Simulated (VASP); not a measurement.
# NaSe (Fm-3m) in VASP: single point with r2SCAN

Aim: the single point of NaSe with r2SCAN.

All numbers are computed with VASP 6.6.1; they aren't measurements. Logs are shortened: lines on timing, memory, paths and dates and some standing lists are left out, and cuts for length are marked.

## Step 1: The cell of the first run

The structure is cubic, space group Fm-3m (No. 225). Conventional cell: a = 5.690 Å, b = 5.690 Å, c = 5.690 Å, α = 90.00°, β = 90.00°, γ = 90.00°. Na (site symmetry m-3m) has 6 Se at 2.85 Å within 3.7 Å. Within 3.7 Å of Se (site symmetry m-3m) lie 6 Na at 2.85 Å.

## Step 2: Single point, r2SCAN

POSCAR reads:

```
NaSe
1.0
    0.0000000000      2.8451950000      2.8451950000
    2.8451950000      0.0000000000      2.8451950000
    2.8451950000      2.8451950000      0.0000000000
Na Se
1 1
Direct
    0.0000000000      0.0000000000      0.0000000000
    0.5000000000      0.5000000000      0.5000000000
```

INCAR.step1 reads:

```
SYSTEM = NaSe
PREC     = Accurate       ! precision mode
ENCUT    = 550            ! plane-wave cutoff, eV
ISMEAR   = 0              ! smearing method
SIGMA    = 0.0477         ! smearing width, eV
LREAL    = .False.        ! projectors in reciprocal space
LASPH    = .True.         ! aspherical terms in the spheres
NELM     = 120            ! most SCF steps
NBANDS   = 14             ! bands
GGA      = PE             ! functional
ALGO     = Normal         ! electronic algorithm
EDIFF    = 1E-5           ! SCF threshold, eV
LWAVE    = .True.         ! write WAVECAR
LCHARG   = .False.        ! write CHGCAR
GGA_COMPAT= .False.
```

INCAR.step2 reads:

```
SYSTEM = NaSe
PREC     = Accurate       ! precision mode
ENCUT    = 550            ! plane-wave cutoff, eV
EDIFF    = 1E-6           ! SCF threshold, eV
ISMEAR   = 0              ! smearing method
SIGMA    = 0.0477         ! smearing width, eV
LREAL    = .False.        ! projectors in reciprocal space
LASPH    = .True.         ! aspherical terms in the spheres
NELM     = 120            ! most SCF steps
ALGO     = Normal         ! electronic algorithm
ISIF     = 2              ! what is computed and relaxed
LWAVE    = .False.        ! write WAVECAR
LCHARG   = .False.        ! write CHGCAR
METAGGA  = R2SCAN         ! meta-GGA
LMIXTAU  = .True.       
NBANDS   = 14             ! bands
ISTART   = 1            
GGA_COMPAT= .False.
```

KPOINTS reads:

```
regular mesh
0
Gamma
  8 8 8
  0 0 0
```

Potentials or basis: VASP PAW PBE potentials, release 64 (Na_pv, Se).

Launch:

```console
$ cat potpaw_PBE.64/Na_pv/POTCAR potpaw_PBE.64/Se/POTCAR > POTCAR
$ cp INCAR.step1 INCAR
$ mpirun -np 1 vasp_std > vasp.out
$ cp INCAR.step2 INCAR
$ mpirun -np 1 vasp_std > vasp.out
```

OUTCAR:

```text
SYSTEM = NaSe
   PREC = Accurate
   ENCUT = 550
   EDIFF = 1E-6
   ISMEAR = 0
   LREAL = .False.
   LASPH = .True.
   NELM = 120
   ISIF = 2
   METAGGA = R2SCAN
   ISTART = 1

 ion  position               nearest neighbor table
   1  0.000  0.000  0.000-
   2  0.500  0.500  0.500-

  LATTYP: Found a face centered cubic cell.
 ALAT       =     5.6903900000

  Lattice vectors:

 A1 = (   0.0000000000,   2.8451950000,   2.8451950000)
 A2 = (   2.8451950000,   0.0000000000,   2.8451950000)
 A3 = (   2.8451950000,   2.8451950000,   0.0000000000)

Analysis of symmetry for initial positions (statically):
=====================================================================
 Subroutine PRICEL returns:
 Original cell was already a primitive cell.

 Routine SETGRP: Setting up the symmetry group for a
 face centered cubic supercell.

 Subroutine GETGRP returns: Found 48 space group operations
 (whereof 48 operations were pure point group operations)
 out of a pool of 48 trial point group operations.

The static configuration has the point symmetry O_h .

Analysis of symmetry for dynamics (positions and initial velocities):
=====================================================================
 Subroutine PRICEL returns:
 Original cell was already a primitive cell.

 Routine SETGRP: Setting up the symmetry group for a
 face centered cubic supercell.

 Subroutine GETGRP returns: Found 48 space group operations
 (whereof 48 operations were pure point group operations)
 out of a pool of 48 trial point group operations.

The dynamic configuration has the point symmetry O_h .

 Subroutine INISYM returns: Found 48 space group operations
 (whereof 48 operations are pure point group operations),
 and found     1 'primitive' translations

----------------------------------------------------------------------------------------

                                     Primitive cell

  volume of cell :      46.0645

  direct lattice vectors                    reciprocal lattice vectors
     0.000000000  2.845195000  2.845195000    -0.175734879  0.175734879  0.175734879
     2.845195000  0.000000000  2.845195000     0.175734879 -0.175734879  0.175734879
     2.845195000  2.845195000  0.000000000     0.175734879  0.175734879 -0.175734879

  length of vectors
     4.023713357  4.023713357  4.023713357     0.304381740  0.304381740  0.304381740

  position of ions in fractional coordinates (direct lattice)
     0.000000000  0.000000000  0.000000000
     0.500000000  0.500000000  0.500000000

  ion indices of the primitive-cell ions
   primitive index   ion index
                 1           1
                 2           2

----------------------------------------------------------------------------------------

 KPOINTS: regular mesh

Automatic generation of k-mesh.
 Grid dimensions read from file:
 generate k-points for:    8    8    8

 Generating k-lattice:

  Cartesian coordinates                     Fractional coordinates (reciprocal lattice)
    -0.021966860  0.021966860  0.021966860     0.125000000  0.000000000  0.000000000
     0.021966860 -0.021966860  0.021966860     0.000000000  0.125000000  0.000000000
     0.021966860  0.021966860 -0.021966860     0.000000000  0.000000000  0.125000000

  Length of vectors
     0.038047717  0.038047717  0.038047717

  Shift w.r.t. Gamma in fractional coordinates (k-lattice)
     0.000000000  0.000000000  0.000000000

 Subroutine IBZKPT returns following result:
 ===========================================

 Found     29 irreducible k-points:

 Following reciprocal coordinates:
            Coordinates               Weight
  0.000000  0.000000  0.000000      1.000000
  0.125000  0.000000  0.000000      8.000000
  0.250000  0.000000  0.000000      8.000000
  0.375000  0.000000  0.000000      8.000000
  0.500000  0.000000  0.000000      4.000000
  0.125000  0.125000  0.000000      6.000000
[... 16 lines left out ...]
  0.500000  0.250000  0.125000     48.000000
 -0.375000  0.250000  0.125000     24.000000
 [... further k-points ...]
   k-points           NKPTS =     29   k-points in BZ     NKDIM =     29   number of bands    NBANDS=     14
   number of dos      NEDOS =    301   number of ions     NIONS =      2
   total plane-waves  NPLWV =  32768
   dimension x,y,z NGX =    32 NGY =   32 NGZ =   32
   dimension x,y,z NGXF=    64 NGYF=   64 NGZF=   64
   ions per type =               1   1
   NGX,Y,Z   is equivalent  to a cutoff of  13.22, 13.22, 13.22 a.u.
   NGXF,Y,Z  is equivalent  to a cutoff of  26.44, 26.44, 26.44 a.u.
 SYSTEM =  NaSe
   PREC   = accura    normal or accurate (medium, high low for compatibility)
   ISTART =      1    job   : 0-new  1-cont  2-samecut
   ICHARG =      0    charge: 1-file 2-atom 10-const
   ISPIN  =      1    spin polarized calculation?
   LNONCOLLINEAR =      F non collinear calculations
   LSORBIT =      F    spin-orbit coupling
   LASPH  =      T    aspherical Exc in radial PAW
   ENCUT  =  550.0 eV  40.42 Ry    6.36 a.u.   7.69  7.69  7.69*2*pi/ulx,y,z
   NELM   =    120;   NELMIN=  2; NELMDL=  0     # of ELM steps
   EDIFF  = 0.1E-05   stopping-criterion for ELM
   LREAL  =      F    real-space projection
   EDIFFG = 0.1E-04   stopping-criterion for IOM
   NSW    =      0    number of steps for IOM
   IBRION =     -1    ionic relax: 0-MD 1-quasi-New 2-CG
   NFREE  =      0    steps in history (QN), initial steepest desc. (CG)
   ISIF   =      2    stress and relaxation
   ISYM   =      2    0-nonsym 1-usesym 2-fastsym
   POTIM  = 0.5000    time-step for ionic-motion
   TEBEG  =    0.0;   TEEND  =   0.0 temperature during run
   PSTRESS=    0.0 pullay stress
   NELECT =      13.0000    total number of electrons
   NUPDOWN=      -1.0000    fix difference up-down
   EMIN   =  10.00;   EMAX   =-10.00  energy-range for DOS
   EFERMI =   0.00;   METHOD = LEGACY
   ISMEAR =     0;   SIGMA  =   0.05  broadening in eV -4-tet -1-fermi 0-gaus
   EFERMI_NEDOS =   21; number of points for ismear=-14 and -15
   IALGO  =     38    algorithm
   IMIX   =      4    mixing-type and parameters
     AMIX     =   0.40;   BMIX     =  1.00
     AMIX_MAG =   1.60;   BMIX_MAG =  1.00
  volume/ion in A,a.u.               =      23.03       155.43
  Fermi-wavevector in a.u.,A,eV,Ry     =   1.073826  2.029237 15.688909  1.153102
  Thomas-Fermi vector in A             =   2.209637
   LORBIT       =      0    0 simple, 1 ext, 2 COOP (PROOUT), +10 PAW based schemes
   METAGGA = R2SCAN    functional components
   LHFCALC =     F    Hartree Fock is set to
   AEXX    =    0.0000 exact exchange contribution
   IVDW    =     0    specifies the selected vdW correction
   LEPSILON=     F    determine dielectric tensor
   LRPA    =     F    only Hartree local field effects (RPA)
 non-spin polarized calculation
 Gauss-broadening in eV      SIGMA  =   0.05
  energy-cutoff  :      550.00
  volume of cell :       46.06
 maximum number of plane-waves:      1365
   NGX = 15   NGY = 15   NGZ = 15

 number of electron      12.9999999 magnetization

 Free energy of the ion-electron system (eV)
  ---------------------------------------------------
  ext. energy  EPLUGINS =         0.00000000
  ---------------------------------------------------
  free energy    TOTEN  =       -18.88981657 eV

  energy without entropy =      -18.88706191  energy(sigma->0) =      -18.88843924

 E-fermi :   0.6034     XC(G=0):  -9.1578

 val. band max:        0.5886615003   @ k =   0.5000   0.1250   0.0000
 cond. band min:       0.6300810142   @ k =   0.3750   0.1250   0.0000
 fundamental gap:      0.0414195139
 Fermi energy:         0.6034074151

 k-point     1 :       0.0000    0.0000    0.0000
  band No.  band energies     occupation
      1     -22.2358      2.00000
      2     -22.2358      2.00000
      3     -22.2358      2.00000
      4     -11.5871      2.00000
      5       1.2182      0.00000
      6       1.2182      0.00000
      7       1.2182      0.00000
      8       6.1154      0.00000
      9      10.1370      0.00000
     10      10.1370      0.00000
     11      10.1370      0.00000
     12      12.7287      0.00000
     13      12.7287      0.00000
     14      13.5465      0.00000

 k-point     2 :       0.1250    0.0000    0.0000
  band No.  band energies     occupation
      1     -22.2401      2.00000
      2     -22.2361      2.00000
      3     -22.2361      2.00000
      4     -11.4960      2.00000
      5       0.5246      1.98053
      6       1.1330      0.00000
      7       1.1330      0.00000
      8       6.7634      0.00000
      9       9.7507      0.00000
     10      10.3943      0.00000
     11      10.3943      0.00000
     12      12.4238      0.00000
     13      12.4238      0.00000
     14      14.6676      0.00000

 k-point     3 :       0.2500    0.0000    0.0000
  band No.  band energies     occupation
      1     -22.2505      2.00000
      2     -22.2367      2.00000
      3     -22.2367      2.00000
      4     -11.2620      2.00000
      5      -0.7372      2.00000
      6       0.9408      0.00000
      7       0.9408      0.00000
      8       7.2877      0.00000
      9      10.2696      0.00000
     10      10.5840      0.00000
     11      10.5840      0.00000
     12      12.6748      0.00000
     13      12.6748      0.00000
     14      14.8514      0.00000

 k-point     4 :       0.3750    0.0000    0.0000
  band No.  band energies     occupation
      1     -22.2607      2.00000
      2     -22.2373      2.00000
      3     -22.2373      2.00000
      4     -11.0039      2.00000
      5      -1.7503      2.00000
      6       0.7644      0.00000
      7       0.7644      0.00000
      8       7.0832      0.00000
      9      10.3081      0.00000
     10      10.3081      0.00000
     11      12.0637      0.00000
     12      14.2111      0.00000
     13      14.2665      0.00000
     14      14.2665      0.00000

 k-point     5 :       0.5000    0.0000    0.0000
  band No.  band energies     occupation
      1     -22.2649      2.00000
      2     -22.2375      2.00000
      3     -22.2375      2.00000
      4     -10.8882      2.00000
      5      -2.1336      2.00000
      6       0.6954      0.00641
      7       0.6954      0.00641
      8       6.9615      0.00000
      9      10.1663      0.00000
     10      10.1663      0.00000
     11      13.2395      0.00000
[... 276 lines left out ...]
 k-point    22 :       0.3750    0.2500    0.1250
  band No.  band energies     occupation
      1     -22.2519      2.00000
      2     -22.2414      2.00000
      3     -22.2379      2.00000
      4     -11.0970      2.00000
      5      -0.9787      2.00000
      6       0.2541      2.00000
      7       0.7052      0.00255
      8       8.6114      0.00000
      9       8.6162      0.00000
     10       9.9793      0.00000
     11      12.0305      0.00000
     12      12.1193      0.00000
     13      14.8136      0.00000
     14      17.3763      0.00000

 k-point    23 :       0.5000    0.2500    0.1250
  band No.  band energies     occupation
      1     -22.2570      2.00000
      2     -22.2435      2.00000
      3     -22.2390      2.00000
      4     -10.8952      2.00000
      5      -1.5111      2.00000
      6      -0.1536      2.00000
      7       0.4958      1.99859
      8       8.4014      0.00000
      9       9.3541      0.00000
     10      10.0746      0.00000
     11      11.7053      0.00000
     12      13.7303      0.00000
     13      16.2077      0.00000
     14      17.0342      0.00000

 k-point    24 :      -0.3750    0.2500    0.1250
  band No.  band energies     occupation
      1     -22.2593      2.00000
      2     -22.2438      2.00000
      3     -22.2398      2.00000
      4     -10.8066      2.00000
      5      -1.7381      2.00000
      6      -0.2851      2.00000
      7       0.3945      2.00000
      8       8.3598      0.00000
      9       9.0846      0.00000
     10      11.3921      0.00000
     11      11.3952      0.00000
     12      14.0530      0.00000
     13      16.0450      0.00000
     14      17.0553      0.00000

 [... further k-points ...]

------------------------ aborting loop because EDIFF is reached ----------------------------------------

  FORCE on cell =-STRESS in cart. coord.  units (eV):
  Direction    XX          YY          ZZ          XY          YZ          ZX
  --------------------------------------------------------------------------------------
  -------------------------------------------------------------------------------------
  Total        0.7902299      0.7902299      0.7902299      0.0000000      0.0000000      0.0000000
  in kB       27.4851404     27.4851404     27.4851404      0.0000000      0.0000000      0.0000000
  external PRESSURE =      27.4851404 kB  Pullay stress =       0.0000000 kB

 VOLUME and BASIS-vectors are now :
 -----------------------------------------------------------------------------
  energy-cutoff  :      550.00
  volume of cell :       46.06
      direct lattice vectors                 reciprocal lattice vectors
     0.000000000  2.845195000  2.845195000    -0.175734879  0.175734879  0.175734879
     2.845195000  0.000000000  2.845195000     0.175734879 -0.175734879  0.175734879
     2.845195000  2.845195000  0.000000000     0.175734879  0.175734879 -0.175734879

 POSITION                                       TOTAL-FORCE (eV/Angst)
 -----------------------------------------------------------------------------------
      0.00000      0.00000      0.00000         0.000000     -0.000000      0.000000
      2.84519      2.84519      2.84519        -0.000000      0.000000     -0.000000
 -----------------------------------------------------------------------------------
    total drift:                                0.000000     -0.000000     -0.000000

  FREE ENERGIE OF THE ION-ELECTRON SYSTEM (eV)
  ---------------------------------------------------
  free  energy   TOTEN  =       -18.8898165689 eV

  energy  without entropy=      -18.8870619064  energy(sigma->0) =      -18.88843924
```

Run time: 63 s. Hardware: 1 thread of Intel Xeon Platinum 8375C at 2.90GHz (Ice Lake), shared host; peak memory 0.19 GiB.

What came out:

| Quantity | Value |
| --- | --- |
| Free energy | -18.8898 eV |
| Pressure | 2.7 GPa |
| Band gap on the k mesh | zero (an odd number of electrons rules out a gap without spin polarisation) |

Caveat: the PAW data sets were made with another functional, which shifts forces and pressure a little.

The gap in the log of VASP goes by the Fermi energy; the results here count the filled bands.